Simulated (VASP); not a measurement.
Here is the system:

```
EuO
1.0
    0.00000     2.61999     2.57043
    2.55854     0.00000     2.57043
    2.55854     2.61999     0.00000
Eu O
1 1
Cartesian
  0.00000   0.00000   0.00000
  2.65441   2.61999   2.57043
```

These are PBE GGA, VASP's PBE PAW potentials (set 64) (plane waves; VASP) values and carry that method's errors. Numerical set-up: 520 eV cut-off, 8×8×8 Γ-centred mesh, Gaussian smearing of 0.050 eV, potentials Eu_2 O.

The 4f electrons are frozen in the core of the lanthanide potential, so 4f levels, which can set the real gap, and their magnetism are missing.

Estimate the energy per atom (σ→0), pressure.

| Quantity | Result |
|---|---|
| energy per atom (σ→0) | -6.548 eV/atom |
| pressure | -92.3 kbar |

Only differences to runs with the same potentials and settings are physical.

The compound is EuO in the rock salt structure. The cell was not relaxed at this level, atoms are displaced from their ideal sites.
